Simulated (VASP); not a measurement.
Level of theory: LDA (Ceperley-Alder, Perdew-Zunger), VASP's LDA PAW potentials (set 64) (plane waves; VASP).

Input for VASP

### KPOINTS
```
Automatic mesh
0
Gamma
10 10 10
0 0 0
```

**POSCAR**
```
HfRh
1
    3.2786160000     0.0000000000     0.0000000000
    0.0000000000     3.2786160000     0.0000000000
    0.0000000000     0.0000000000     3.2786160000
Hf Rh
1 1
Direct
  0.0000000000   0.0000000000   0.0000000000
  0.5000000000   0.5000000000   0.5000000000
```

**INCAR**
```
SYSTEM  =  HfRh
PREC  =  Accurate; ENCUT  =  300; LREAL  =  .FALSE.
LASPH  =  .TRUE.
EDIFF  =  1E-6; NELM  =  100; ALGO  =  Normal
LMAXMIX  =  6
ISMEAR  =  0; SIGMA  =  0.136
ISIF  =  2
LWAVE  =  .FALSE.; LCHARG  =  .FALSE.
```

POTCAR, in this order: Hf_pv Rh_pv (LDA.64 set). Program: vasp_std.

At this cut-off the stress carries a Pulay error, which pulls relaxed volumes low. Unless said otherwise, spin-orbit coupling is left out, though it shifts the bands of the heavy elements here.

Estimate the energy per atom (σ→0), pressure, band gap (on the k-mesh).

```yaml
energy per atom (σ→0): -10.489 eV/atom
band gap (on the k-mesh): none (metal, semimetal or under 0.01 eV)
pressure: -13.00 GPa
```

File OSZICAR:
```
...
DAV:   7    -0.210131498752E+02    0.16987E+00   -0.12025E+00  2128   0.814E+00    0.296E+00
DAV:   8    -0.210012379517E+02    0.11912E-01   -0.27486E-01  1920   0.257E+00    0.198E+00
DAV:   9    -0.209864959083E+02    0.14742E-01   -0.89426E-02  2120   0.205E+00    0.345E-01
DAV:  10    -0.209863545706E+02    0.14134E-03   -0.24738E-03  2184   0.288E-01    0.111E-01
DAV:  11    -0.209863651908E+02   -0.10620E-04   -0.38565E-05  2016   0.439E-02    0.658E-02
DAV:  12    -0.209863609632E+02    0.42276E-05   -0.16784E-05  2152   0.233E-02    0.429E-03
DAV:  13    -0.209863609837E+02   -0.20488E-07   -0.32896E-07  1056   0.518E-03
   1 F= -.20986361E+02 E0= -.20977377E+02  d E =-.179679E-01
```

The structure comes from a computed database's HfRh entry, with its cell scaled, so the pressure is not that of the entry's own cell; how it stands against other phases isn't given here. The cell was not relaxed at this level. The run is one of a series of settings (GGA removed, POTCAR Hf_pv Rh_pv (LDA.64 set) against the base run), some of them coarse on purpose. The electron count is odd and the run is not spin-polarised, which forces a metal.
